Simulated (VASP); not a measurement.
Consider the following.

```yaml
crystal:
  lattice:
    - [3.54347, 0.00000, 0.00000]
    - [0.00000, 3.54347, 0.00000]
    - [0.00000, 0.00000, 3.54347]
  atoms:
    - { symbol: Mn, position: [0.00000, 0.00000, 0.00000] }
    - { symbol: Ni, position: [0.00000, 0.50000, 0.50000] }
    - { symbol: Ni, position: [0.50000, 0.00000, 0.50000] }
    - { symbol: Ni, position: [0.50000, 0.50000, 0.00000] }
```

Level of theory: PBEsol GGA, VASP's PBE PAW potentials (set 64) (plane waves; VASP). Numerical set-up: 300 eV cut-off, 6×6×6 Γ-centred mesh, Fermi-Dirac smearing of 0.10 eV, potentials Mn_pv Ni.

The run has a spin-polarised start. Other spin orders were not tried in this run.

Q: Give the spin-up energies of bands 14 to 27 at the high-symmetry points, in eV from the Fermi level.

A: 
```json
[
 {"band": "14", "Γ": "-1.08", "X": "-1.80", "M": "-2.66", "R": "-2.20"},
 {"band": "15", "Γ": "-1.08", "X": "-1.66", "M": "-2.54", "R": "-2.20"},
 {"band": "16", "Γ": "-0.54", "X": "-1.39", "M": "-1.67", "R": "-0.51"},
 {"band": "17", "Γ": "-0.33", "X": "-1.39", "M": "-1.51", "R": "-0.51"},
 {"band": "18", "Γ": "-0.33", "X": "-1.28", "M": "-1.51", "R": "-0.51"},
 {"band": "19", "Γ": "-0.33", "X": "-1.28", "M": "-1.50", "R": "-0.28"},
 {"band": "20", "Γ": "-0.18", "X": "-1.28", "M": "-1.23", "R": "-0.28"},
 {"band": "21", "Γ": "-0.18", "X": "-1.02", "M": "-1.15", "R": "-0.28"},
 {"band": "22", "Γ": "0.16", "X": "-0.73", "M": "-1.02", "R": "-0.26"},
 {"band": "23", "Γ": "0.16", "X": "-0.66", "M": "-1.02", "R": "-0.18"},
 {"band": "24", "Γ": "0.16", "X": "-0.33", "M": "1.02", "R": "-0.18"},
 {"band": "25", "Γ": "2.45", "X": "0.15", "M": "1.02", "R": "-0.14"},
 {"band": "26", "Γ": "2.45", "X": "7.83", "M": "1.54", "R": "-0.14"},
 {"band": "27", "Γ": "2.45", "X": "7.83", "M": "1.64", "R": "-0.14"}
]
```

Q: Give the spin-down energies of bands 14 to 27 at the high-symmetry points, in eV from the Fermi level.

A: 
```
band      Γ      X      M      R
----  -----  -----  -----  -----
14    -0.47  -1.34  -1.84  -1.24
15    -0.47  -1.10  -1.29  -1.24
16     0.08  -0.91  -1.13  -0.36
17     0.34  -0.91  -1.13  -0.07
18     0.34  -0.77  -1.11  -0.07
19     0.34  -0.32  -0.81  -0.07
20     1.83   0.34  -0.60   0.14
21     1.83   0.75   1.12   0.14
22     2.35   0.75   1.12   0.14
23     2.35   1.39   1.55   1.51
24     2.35   1.67   1.55   1.51
25     2.61   2.29   1.59   1.51
26     2.61   8.29   3.27   2.19
27     2.61   8.29   3.48   2.19
```

It has no gap at this level: it comes out as a metal or semimetal.

The structure comes from a computed database's MnNi3 entry (Pm-3m); how it stands against other phases isn't given here. The cell was not relaxed at this level.
